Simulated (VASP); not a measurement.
# B32HN32 (a cell with a defect) in VASP: single point with PBEsol

Aim: the single point of B32HN32 (a cell with a defect) with PBEsol.

All numbers are computed with VASP 6.6.1; they aren't measurements. Logs are shortened: lines on timing, memory, paths and dates and some standing lists are left out, and cuts for length are marked.

## 1. The cell of the first run

The cell holds a defect, 65 atoms: a = 7.212 Å, b = 7.212 Å, c = 7.212 Å, α = 90.00°, β = 90.00°, γ = 90.00°.

## 2. Single point, PBEsol

Input file INCAR:

```
SYSTEM = B32HN32
PREC = Accurate
ENCUT = 520
EDIFF = 1E-6
ISMEAR = -1
SIGMA = 0.05
LREAL = Auto
LASPH = .True.
NELM = 100
ALGO = Normal
ISIF = 2
LWAVE = .False.
LCHARG = .False.
GGA = PS
NBANDS = 166
NELECT = 258.0
ISYM = 0
```

Input file KPOINTS:

```
Automatic mesh
0
Gamma
  1 1 1
  0.25 0.25 0.25
```

Input file POSCAR:

```
B32HN32
1.0
    7.2115910000      0.0000000000      0.0000000000
    0.0000000000      7.2115910000      0.0000000000
    0.0000000000      0.0000000000      7.2115910000
B N H
32 32 1
Direct
    0.0001650000      0.0000230000      0.9998000000
    0.0004490000      0.0003070000      0.5000390000
    0.0004550000      0.5002460000      0.0000900000
    0.9976470000      0.4998870000      0.4996660000
    0.5004120000      0.0003350000      0.0001220000
    0.5000320000      0.9975100000      0.4996840000
    0.5000040000      0.4998680000      0.9972520000
    0.4935550000      0.4934010000      0.4931990000
    0.2503510000      0.2502050000      0.9977190000
    0.2559270000      0.2557610000      0.4940890000
    0.2497240000      0.7496230000      0.0000800000
    0.2500430000      0.7520970000      0.4994200000
    0.7497390000      0.2495570000      0.0001020000
    0.7522590000      0.2499010000      0.4994210000
    0.7500340000      0.7498790000      0.9995500000
    0.7494510000      0.7493220000      0.4998190000
    0.2503470000      0.9979320000      0.2499830000
    0.2497190000      0.0002790000      0.7494190000
    0.2559450000      0.4942760000      0.2555780000
    0.2500210000      0.4996390000      0.7518540000
    0.7497410000      0.0003150000      0.2493600000
    0.7500250000      0.9997420000      0.7496750000
    0.7522410000      0.4996540000      0.2496670000
    0.7494520000      0.5000280000      0.7491030000
    0.9980830000      0.2502090000      0.2499860000
    0.0004180000      0.2495730000      0.7494140000
    0.0004280000      0.7496310000      0.2493600000
    0.9998960000      0.7498680000      0.7496710000
    0.4942180000      0.2560380000      0.2558180000
    0.4997810000      0.2498800000      0.7518810000
    0.4997920000      0.7520920000      0.2496710000
    0.5001830000      0.7493210000      0.7491120000
    0.1256000000      0.1254540000      0.1252220000
    0.1249630000      0.1248320000      0.6256960000
    0.1249640000      0.6259130000      0.1246150000
    0.1252560000      0.6251860000      0.6249810000
    0.6260340000      0.1248490000      0.1246410000
    0.6253410000      0.1251040000      0.6249860000
    0.6253450000      0.6251970000      0.1249010000
    0.6255060000      0.6253680000      0.6251560000
    0.3756800000      0.3756210000      0.1157790000
    0.3748940000      0.3747530000      0.6344220000
    0.3754150000      0.8753580000      0.1236920000
    0.3752820000      0.8751020000      0.6262290000
    0.8755130000      0.3752700000      0.1236910000
    0.8752680000      0.3751330000      0.6262230000
    0.8753900000      0.8752520000      0.1248190000
    0.8752670000      0.8751210000      0.6249910000
    0.3756590000      0.1160040000      0.3753970000
    0.3754170000      0.1239090000      0.8751510000
    0.3748990000      0.6346340000      0.3745370000
    0.3752810000      0.6264450000      0.8748840000
    0.8755150000      0.1239160000      0.3750660000
    0.8753860000      0.1250300000      0.8750300000
    0.8752640000      0.6264380000      0.3749180000
    0.8752640000      0.6251910000      0.8749130000
    0.1162350000      0.3755650000      0.3753540000
    0.1240470000      0.3752700000      0.8751300000
    0.1240480000      0.8753500000      0.3750550000
    0.1251680000      0.8752510000      0.8750310000
    0.6348760000      0.3748000000      0.3745890000
    0.6265760000      0.3751320000      0.8748980000
    0.6265740000      0.8751110000      0.3749250000
    0.6253400000      0.8751220000      0.8749160000
    0.3754040000      0.3750850000      0.3748320000
```

Potentials or basis: VASP PAW PBE potentials, release 64 (B, N, H).

Started as:

```bash
> cat potpaw_PBE.64/B/POTCAR potpaw_PBE.64/N/POTCAR potpaw_PBE.64/H/POTCAR > POTCAR
> mpirun -np 1 vasp_std > vasp.out
```

OUTCAR:

```text
SYSTEM = B32HN32
   PREC = Accurate
   ENCUT = 520
   EDIFF = 1E-6
   ISMEAR = -1
   LREAL = Auto
   LASPH = .True.
   NELM = 100
   ISIF = 2
   GGA = PS
   NELECT = 258.0
   ISYM = 0

 ion  position               nearest neighbor table
   1  0.000  0.000  1.000-  60 1.56  54 1.56  47 1.56  33 1.57
   2  0.000  0.000  0.500-  53 1.56  59 1.56  34 1.56  48 1.56
   3  0.000  0.500  0.000-  45 1.56  58 1.56  35 1.56  56 1.56
   4  0.998  0.500  0.500-  57 1.53  55 1.56  46 1.56  36 1.57
   5  0.500  0.000  0.000-  50 1.56  43 1.56  37 1.56  64 1.56
   6  0.500  0.998  0.500-  49 1.53  63 1.56  44 1.56  38 1.57
   7  0.500  0.500  0.997-  41 1.53  62 1.56  52 1.56  39 1.58
   8  0.494  0.493  0.493-  65 1.48  42 1.58  61 1.58  51 1.58  40 1.65
   9  0.250  0.250  0.998-  41 1.54  50 1.56  58 1.56  33 1.57
  10  0.256  0.256  0.494-  65 1.49  49 1.58  57 1.58  42 1.58  34 1.64
  11  0.250  0.750  0.000-  35 1.55  52 1.56  43 1.56  60 1.56
  12  0.250  0.752  0.499-  51 1.53  59 1.56  44 1.56  36 1.57
  13  0.750  0.250  0.000-  37 1.55  62 1.56  45 1.56  54 1.56
  14  0.752  0.250  0.499-  61 1.53  53 1.56  46 1.56  38 1.57
  15  0.750  0.750  1.000-  56 1.56  64 1.56  39 1.56  47 1.57
  16  0.749  0.749  0.500-  40 1.55  63 1.56  55 1.56  48 1.57
  17  0.250  0.998  0.250-  49 1.54  43 1.56  59 1.56  33 1.57
  18  0.250  0.000  0.749-  34 1.55  44 1.56  50 1.56  60 1.56
  19  0.256  0.494  0.256-  65 1.49  57 1.58  41 1.58  51 1.58  35 1.64
  20  0.250  0.500  0.752-  42 1.53  58 1.56  52 1.56  36 1.57
  21  0.750  0.000  0.249-  37 1.55  63 1.56  53 1.56  47 1.56
  22  0.750  1.000  0.750-  64 1.56  48 1.56  38 1.56  54 1.57
  23  0.752  0.500  0.250-  61 1.53  45 1.56  55 1.56  39 1.57
  24  0.749  0.500  0.749-  40 1.55  62 1.56  46 1.56  56 1.57
  25  0.998  0.250  0.250-  57 1.54  45 1.56  53 1.56  33 1.57
  26  0.000  0.250  0.749-  34 1.55  46 1.56  58 1.56  54 1.56
  27  0.000  0.750  0.249-  35 1.55  55 1.56  59 1.56  47 1.56
  28  1.000  0.750  0.750-  56 1.56  48 1.56  36 1.56  60 1.57
  29  0.494  0.256  0.256-  65 1.49  41 1.58  49 1.58  61 1.58  37 1.64
  30  0.500  0.250  0.752-  42 1.53  50 1.56  62 1.56  38 1.57
  31  0.500  0.752  0.250-  51 1.53  43 1.56  63 1.56  39 1.57
  32  0.500  0.749  0.749-  40 1.55  52 1.56  44 1.56  64 1.57
  33  0.126  0.125  0.125-   1 1.57   9 1.57  17 1.57  25 1.57
  34  0.125  0.125  0.626-  26 1.55  18 1.55   2 1.56  10 1.64
  35  0.125  0.626  0.125-  27 1.55  11 1.55   3 1.56  19 1.64
[... 28 lines left out ...]
  64  0.625  0.875  0.875-  22 1.56  15 1.56   5 1.56  32 1.57
  65  0.375  0.375  0.375-   8 1.48  29 1.49  19 1.49  10 1.49

IMPORTANT INFORMATION: All symmetrisations will be switched off!
NOSYMM: (Re-)initialisation of all symmetry stuff for point group C_1.

----------------------------------------------------------------------------------------

                                     Primitive cell

  volume of cell :     375.0535

  direct lattice vectors                    reciprocal lattice vectors
     7.211591000  0.000000000  0.000000000     0.138665656  0.000000000  0.000000000
     0.000000000  7.211591000  0.000000000     0.000000000  0.138665656  0.000000000
     0.000000000  0.000000000  7.211591000     0.000000000  0.000000000  0.138665656

  length of vectors
     7.211591000  7.211591000  7.211591000     0.138665656  0.138665656  0.138665656

  position of ions in fractional coordinates (direct lattice)
     0.000165000  0.000023000  0.999800000
     0.000449000  0.000307000  0.500039000
     0.000455000  0.500246000  0.000090000
     0.997647000  0.499887000  0.499666000
     0.500412000  0.000335000  0.000122000
     0.500032000  0.997510000  0.499684000
[... 57 lines left out ...]
     0.625340000  0.875122000  0.874916000
     0.375404000  0.375085000  0.374832000

  ion indices of the primitive-cell ions
   primitive index   ion index
                 1           1
                 2           2
                 3           3
                 4           4
                 5           5
                 6           6
[... 57 lines left out ...]
                64          64
                65          65

----------------------------------------------------------------------------------------

 KPOINTS: Automatic mesh

Automatic generation of k-mesh.
 Grid dimensions read from file:
 generate k-points for:    1    1    1

 Generating k-lattice:

  Cartesian coordinates                     Fractional coordinates (reciprocal lattice)
     0.138665656  0.000000000  0.000000000     1.000000000  0.000000000  0.000000000
     0.000000000  0.138665656  0.000000000     0.000000000  1.000000000  0.000000000
     0.000000000  0.000000000  0.138665656     0.000000000  0.000000000  1.000000000

  Length of vectors
     0.138665656  0.138665656  0.138665656

  Shift w.r.t. Gamma in fractional coordinates (k-lattice)
     0.250000000  0.250000000  0.250000000

 Subroutine IBZKPT returns following result:
 ===========================================

 Found      4 irreducible k-points:

 Following reciprocal coordinates:
            Coordinates               Weight
  0.250000  0.250000  0.250000      2.000000
 -0.250000  0.250000  0.250000      2.000000
 -0.250000 -0.250000  0.250000      2.000000
  0.250000 -0.250000  0.250000      2.000000
   k-points           NKPTS =      4   k-points in BZ     NKDIM =      4   number of bands    NBANDS=    166
   number of dos      NEDOS =    301   number of ions     NIONS =     65
   total plane-waves  NPLWV = 157464
   dimension x,y,z NGX =    54 NGY =   54 NGZ =   54
   dimension x,y,z NGXF=   108 NGYF=  108 NGZF=  108
   ions per type =              32  32   1
   NGX,Y,Z   is equivalent  to a cutoff of  12.45, 12.45, 12.45 a.u.
   NGXF,Y,Z  is equivalent  to a cutoff of  24.90, 24.90, 24.90 a.u.
 SYSTEM =  B32HN32
   PREC   = accura    normal or accurate (medium, high low for compatibility)
   ISTART =      0    job   : 0-new  1-cont  2-samecut
   ICHARG =      2    charge: 1-file 2-atom 10-const
   ISPIN  =      1    spin polarized calculation?
   LNONCOLLINEAR =      F non collinear calculations
   LSORBIT =      F    spin-orbit coupling
   LASPH  =      T    aspherical Exc in radial PAW
   ENCUT  =  520.0 eV  38.22 Ry    6.18 a.u.  13.41 13.41 13.41*2*pi/ulx,y,z
   NELM   =    100;   NELMIN=  2; NELMDL= -5     # of ELM steps
   EDIFF  = 0.1E-05   stopping-criterion for ELM
   LREAL  =      T    real-space projection
   EDIFFG = 0.1E-04   stopping-criterion for IOM
   NSW    =      0    number of steps for IOM
   IBRION =     -1    ionic relax: 0-MD 1-quasi-New 2-CG
   NFREE  =      0    steps in history (QN), initial steepest desc. (CG)
   ISIF   =      2    stress and relaxation
   ISYM   =      0    0-nonsym 1-usesym 2-fastsym
   POTIM  = 0.5000    time-step for ionic-motion
   TEBEG  =    0.0;   TEEND  =   0.0 temperature during run
   PSTRESS=    0.0 pullay stress
   NELECT =     258.0000    total number of electrons
   NUPDOWN=      -1.0000    fix difference up-down
   EMIN   =  10.00;   EMAX   =-10.00  energy-range for DOS
   EFERMI =   0.00;   METHOD = LEGACY
   ISMEAR =    -1;   SIGMA  =   0.05  broadening in eV -4-tet -1-fermi 0-gaus
   EFERMI_NEDOS =   21; number of points for ismear=-14 and -15
   IALGO  =     38    algorithm
   IMIX   =      4    mixing-type and parameters
     AMIX     =   0.40;   BMIX     =  1.00
     AMIX_MAG =   1.60;   BMIX_MAG =  1.00
  volume/ion in A,a.u.               =       5.77        38.94
  Fermi-wavevector in a.u.,A,eV,Ry     =   1.445163  2.730963 28.415733  2.088497
  Thomas-Fermi vector in A             =   2.563376
   LORBIT       =      0    0 simple, 1 ext, 2 COOP (PROOUT), +10 PAW based schemes
   GGA     = PS    functional components
   LHFCALC =     F    Hartree Fock is set to
   AEXX    =    0.0000 exact exchange contribution
   IVDW    =     0    specifies the selected vdW correction
   LEPSILON=     F    determine dielectric tensor
   LRPA    =     F    only Hartree local field effects (RPA)
 non-spin polarized calculation
  energy-cutoff  :      520.00
  volume of cell :      375.05
 maximum number of plane-waves:     10107
 NGX is ok and might be reduce to    54
   NGX = 27   NGY = 27   NGZ = 27

 number of electron     258.0000098 magnetization

 Free energy of the ion-electron system (eV)
  ---------------------------------------------------
  ext. energy  EPLUGINS =         0.00000000
  ---------------------------------------------------
  free energy    TOTEN  =      -575.16235392 eV

  energy without entropy =     -575.16235392  energy(sigma->0) =     -575.16235392

 E-fermi :  10.9479     XC(G=0): -13.1017

 val. band max:        9.7397945686   @ k =  -0.2500   0.2500   0.2500
 cond. band min:      12.9564046845   @ k =   0.2500   0.2500   0.2500
 fundamental gap:      3.2166101160
 Fermi energy:        10.9479182879

 k-point     1 :       0.2500    0.2500    0.2500
  band No.  band energies     occupation
      1     -12.5258      2.00000
      2     -11.5273      2.00000
      3     -11.5270      2.00000
      4     -11.5263      2.00000
      5     -10.5830      2.00000
      6     -10.5822      2.00000
[... 133 lines left out ...]
    140      15.6956      0.00000
    141      15.7053      0.00000

 k-point     2 :      -0.2500    0.2500    0.2500
  band No.  band energies     occupation
      1     -12.5260      2.00000
      2     -11.5292      2.00000
      3     -11.5268      2.00000
      4     -11.5237      2.00000
      5     -10.5835      2.00000
      6     -10.5800      2.00000
[... 421 lines left out ...]
    140      15.7041      0.00000
    141      15.7087      0.00000
 [bands above 141 left out]

------------------------ aborting loop because EDIFF is reached ----------------------------------------

  FORCE on cell =-STRESS in cart. coord.  units (eV):
  Direction    XX          YY          ZZ          XY          YZ          ZX
  --------------------------------------------------------------------------------------
  -------------------------------------------------------------------------------------
  Total       22.4080446     22.4063122     22.4037149     -0.3208751     -0.3572732     -0.3259276
  in kB       95.7240970     95.7166963     95.7056014     -1.3707345     -1.5262220     -1.3923180
  external PRESSURE =      95.7154649 kB  Pullay stress =       0.0000000 kB

 VOLUME and BASIS-vectors are now :
 -----------------------------------------------------------------------------
  energy-cutoff  :      520.00
  volume of cell :      375.05
      direct lattice vectors                 reciprocal lattice vectors
     7.211591000  0.000000000  0.000000000     0.138665656  0.000000000  0.000000000
     0.000000000  7.211591000  0.000000000     0.000000000  0.138665656  0.000000000
     0.000000000  0.000000000  7.211591000     0.000000000  0.000000000  0.138665656

 POSITION                                       TOTAL-FORCE (eV/Angst)
 -----------------------------------------------------------------------------------
      0.00119      0.00017      7.21015         0.044604      0.046116      0.046088
      0.00324      0.00221      3.60608         0.058510      0.057537      0.064023
      0.00328      3.60757      0.00065         0.058211      0.065171      0.058573
      7.19462      3.60498      3.60339         0.071432      0.049770      0.049937
      3.60877      0.00242      0.00088         0.064720      0.058487      0.059386
      3.60603      7.19363      3.60352         0.048713      0.065426      0.048024
[... 57 lines left out ...]
      4.50970      6.31102      6.30954        -0.035749     -0.053979     -0.053167
      2.70726      2.70496      2.70314         0.033943      0.033461      0.035668
 -----------------------------------------------------------------------------------
    total drift:                               -0.004492     -0.008082     -0.013953

  FREE ENERGIE OF THE ION-ELECTRON SYSTEM (eV)
  ---------------------------------------------------
  free  energy   TOTEN  =      -575.1623539158 eV

  energy  without entropy=     -575.1623539157  energy(sigma->0) =     -575.16235392
```

Run time: 15 min. Hardware: 1 thread of Intel Xeon 8259CL, shared host; peak memory 0.49 GiB.

Results:

| Property | Result |
| --- | --- |
| Free energy | -575.1624 eV |
| Largest force | 0.188 eV/Å |

Forces on the atoms (eV/Å):
```
B    0.045  0.046  0.046
B    0.059  0.058  0.064
B    0.058  0.065  0.059
B    0.071  0.050  0.050
B    0.065  0.058  0.059
B    0.049  0.065  0.048
B    0.055  0.055  0.073
B   -0.011 -0.013 -0.016
B    0.062  0.064  0.049
B    0.016  0.018  0.074
B    0.067  0.051  0.049
B    0.052  0.056  0.074
B    0.051  0.068  0.051
B    0.057  0.052  0.075
B    0.052  0.055  0.063
B    0.055  0.051  0.064
B    0.062  0.049  0.063
B    0.068  0.052  0.050
B    0.020  0.075  0.016
B    0.055  0.074  0.061
B    0.050  0.051  0.066
B    0.053  0.066  0.054
B    0.060  0.070  0.055
B    0.054  0.065  0.052
B    0.053  0.061  0.062
B    0.052  0.068  0.050
B    0.051  0.050  0.067
B    0.064  0.055  0.054
B    0.072  0.017  0.017
B    0.074  0.054  0.057
B    0.071  0.057  0.054
B    0.065  0.053  0.052
N   -0.057 -0.056 -0.052
N   -0.059 -0.061 -0.118
N   -0.060 -0.120 -0.060
N   -0.046 -0.049 -0.053
N   -0.118 -0.062 -0.061
N   -0.052 -0.043 -0.053
N   -0.054 -0.053 -0.048
N   -0.027 -0.025 -0.024
N   -0.127 -0.127 -0.054
N    0.023  0.020 -0.068
N   -0.065 -0.055 -0.050
N   -0.059 -0.048 -0.050
N   -0.056 -0.065 -0.051
N   -0.051 -0.058 -0.049
N   -0.052 -0.052 -0.045
N   -0.054 -0.055 -0.038
N   -0.122 -0.053 -0.123
N   -0.067 -0.052 -0.057
N    0.024 -0.064  0.024
N   -0.061 -0.052 -0.050
N   -0.056 -0.053 -0.068
N   -0.053 -0.046 -0.051
N   -0.050 -0.048 -0.058
N   -0.054 -0.036 -0.054
N   -0.055 -0.125 -0.124
N   -0.051 -0.066 -0.054
N   -0.052 -0.053 -0.066
N   -0.045 -0.055 -0.052
N   -0.068  0.024  0.022
N   -0.051 -0.060 -0.051
N   -0.050 -0.049 -0.058
N   -0.036 -0.054 -0.053
H    0.034  0.033  0.036
```

Caveat: the k points lie up to 0.87 Å⁻¹ apart; the cell carries a net charge on a neutralising background, which shifts energy and pressure; the cell is charged against a uniform background, so pressure and absolute levels hang on convention; the PAW data sets were made with another functional, which shifts forces and pressure a little.
